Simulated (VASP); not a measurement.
Level of theory: PBE GGA, VASP's PBE PAW potentials (set 64) (plane waves; VASP).

Input for VASP

**INCAR**
```
ALGO=Normal
EDIFF=1E-6
ENCUT=520
GGA=PE
ISIF=2
ISMEAR=0
LASPH=.TRUE.
LCHARG=.FALSE.
LMAXMIX=4
LREAL=.FALSE.
LWAVE=.FALSE.
NELM=100
PREC=Accurate
SIGMA=0.05
SYSTEM=SrO
```

File KPOINTS:
```
K-points
0
Gamma
8 8 8
0 0 0
```

POSCAR:
```
SrO
3.6229040
  0.0000000000   0.7104585162   0.7037390447
  0.7049963234   0.0000000000   0.7037390447
  0.7049963234   0.7104585162   0.0000000000
Sr O
1 1
Cartesian
  0.0000000000   0.0000000000   0.0000000000
  0.7106137341   0.7104585162   0.7037390447
```

POTCAR, in this order: Sr_sv O_s (PBE.64 set). Program: vasp_std.

Output of the run:

File OSZICAR:
```
       N       E                     dE             d eps       ncg     rms          rms(c)
DAV:   1     0.914564575398E+02    0.91456E+02   -0.85837E+03  2280   0.131E+03
DAV:   2    -0.104071352025E+02   -0.10186E+03   -0.92279E+02  2628   0.299E+02
DAV:   3    -0.141473982974E+02   -0.37403E+01   -0.37170E+01  3048   0.541E+01
DAV:   4    -0.142574915502E+02   -0.11009E+00   -0.11005E+00  3040   0.838E+00
DAV:   5    -0.142595312620E+02   -0.20397E-02   -0.20397E-02  3120   0.893E-01    0.179E+01
DAV:   6    -0.121261166369E+02    0.21334E+01   -0.10450E+01  2792   0.320E+01    0.260E+01
DAV:   7    -0.120477246360E+02    0.78392E-01   -0.63691E-01  2752   0.714E+00    0.177E+01
DAV:   8    -0.120340815198E+02    0.13643E-01   -0.22870E-01  2544   0.581E+00    0.163E+00
DAV:   9    -0.120300264406E+02    0.40551E-02   -0.25432E-02  2988   0.159E+00    0.954E-01
DAV:  10    -0.120315692820E+02   -0.15428E-02   -0.34189E-03  2548   0.522E-01    0.260E-01
DAV:  11    -0.120315951612E+02   -0.25879E-04   -0.35755E-04  3144   0.173E-01    0.117E-01
DAV:  12    -0.120316080589E+02   -0.12898E-04   -0.34947E-05  2428   0.696E-02    0.271E-02
DAV:  13    -0.120316146064E+02   -0.65475E-05   -0.11201E-05  3000   0.309E-02    0.199E-02
DAV:  14    -0.120316140293E+02    0.57712E-06   -0.10587E-06  2008   0.134E-02
   1 F= -.12031614E+02 E0= -.12031614E+02  d E =-.883003E-24
```

OUTCAR:
```
------------------------ aborting loop because EDIFF is reached ----------------------------------------
  FORCE on cell =-STRESS in cart. coord.  units (eV):
  Direction    XX          YY          ZZ          XY          YZ          ZX
  --------------------------------------------------------------------------------------
  Total        1.0721706      0.8171609      1.1201342      0.0000000      0.0000000      0.0000000
  in kB       51.2432631     39.0553437     53.5356310      0.0000000      0.0000000      0.0000000
  external PRESSURE =      47.9447459 kB  Pullay stress =       0.0000000 kB
  volume of cell :       33.52
      direct lattice vectors                 reciprocal lattice vectors
     0.000000000  2.573923000  2.549579000    -0.195761068  0.194256005  0.196110809
     2.554134000  0.000000000  2.549579000     0.195761068 -0.194256005  0.196110809
     2.554134000  2.573923000  0.000000000     0.195761068  0.194256005 -0.196110809
  FREE ENERGIE OF THE ION-ELECTRON SYSTEM (eV)
  ---------------------------------------------------
  free  energy   TOTEN  =       -12.0316140293 eV

  energy  without entropy=      -12.0316140293  energy(sigma->0) =      -12.03161403
```
(Selected blocks of OUTCAR.)

The compound is SrO in the rock salt structure. The cell was not relaxed at this level, atoms are displaced from their ideal sites. The run is one of a series of settings (POTCAR Sr_sv O_s (PBE.64 set) against the base run), some of them coarse on purpose.
